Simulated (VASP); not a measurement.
A cell of MgSe (rock salt) near equilibrium:

```
CELL_PARAMETERS angstrom
      0.00000     2.75183     2.75183
      2.75183     0.00000     2.75183
      2.75183     2.75183     0.00000
ATOMIC_POSITIONS crystal
  Mg 0.00000 0.00000 0.00000
  Se 0.50000 0.50000 0.50000
```

All values below come from PBE GGA, VASP's PBE PAW potentials (set 64) (plane waves; VASP 6.6.1).

```json
[
 {"run": "as it is", "ΔE (meV/atom)": "0.0", "σxx": "0.03", "σyy": "0.03", "σzz": "0.03", "largest shear component, with its sign (GPa)": "0.00", "largest force (eV/Å)": "0.000", "gap (eV)": "1.75"},
 {"run": "after one change", "ΔE (meV/atom)": "8.5", "σxx": "3.44", "σyy": "1.45", "σzz": "3.44", "largest shear component, with its sign (GPa)": "0.00", "largest force (eV/Å)": "0.000", "gap (eV)": "1.73"}
]
```
Stress is in GPa, positive when the cell is compressed; gaps are those on the k-mesh, and 0.00 means metallic.

**Question.** What was changed between the two runs?
A. uniaxial strain of +0.5 % along x
B. atom 1 (Mg) moved by -0.100 Å along y
C. atom 2 (Se) moved by 0.025 Å along z
D. biaxial strain of -2.0 % in the xz plane

**Answer.** D, biaxial strain of -2.0 % in the xz plane

The compound is MgSe in the rock salt structure.
